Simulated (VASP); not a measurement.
Here is a VASP 6.6.1 calculation.

Contents of INCAR:

```
PREC = Accurate
ENCUT = 520
EDIFF = 1E-6
ISMEAR = 0
SIGMA = 0.05
LREAL = F
LASPH = T
NELM = 60
ALGO = Normal
ISIF = 2
LWAVE = F
LCHARG = F
ISPIN = 2
MAGMOM = 0.5 0 0
LORBIT = 11
LMAXMIX = 4
GGA = PS
NBANDS = 24
```

Contents of KPOINTS:

```
Automatic mesh
0
Gamma
  5 5 3
```

File POSCAR:

```
NbTe2
1.0
    4.0628993100      0.0000000000      0.0000000000
   -2.0314496500      3.5185740100      0.0000000000
    0.0000000000      0.0000000000      6.5542998300
Nb Te
1 2
Direct
    0.0000000000      0.0000000000      0.0000000000
    0.3333333333      0.6666666667      0.2520000000
    0.6666666667      0.3333333333      0.7480000000
```

Potentials or basis: VASP PAW PBE potentials, release 64 (Nb_sv, Te).

The run is started by

```console
$ cat potpaw_PBE.64/Nb_sv/POTCAR potpaw_PBE.64/Te/POTCAR > POTCAR
$ mpirun -np 1 vasp_std > vasp.out
```

Task: Estimate the net moment.

Result: 0.00 μB per cell.

Task: What does it give for the band gap on the k mesh?

Result: None (metal or under the smearing width).

Task: Predict the largest force.

Result: 0.043 eV/Å.

Task: Estimate the pressure.

Result: -6.6 GPa.

Forces on the atoms (eV/Å):
```
Nb   0.000  0.000  0.000
Te   0.000  0.000  0.043
Te   0.000  0.000 -0.043
```

Caveat: the PAW data sets were made with another functional, which shifts forces and pressure a little; this functional lacks dispersion, which binds the layers, so the pressure and a relaxed spacing across them are unreliable. The run has no spin-orbit coupling, so splittings on Te are missing.

The PBEsol single point behind this (3 atoms in its input) took 61 s of wall time on one MPI rank of Intel Xeon Platinum 8259CL (Skylake/Cascade Lake). The host was shared, so the time is rough.
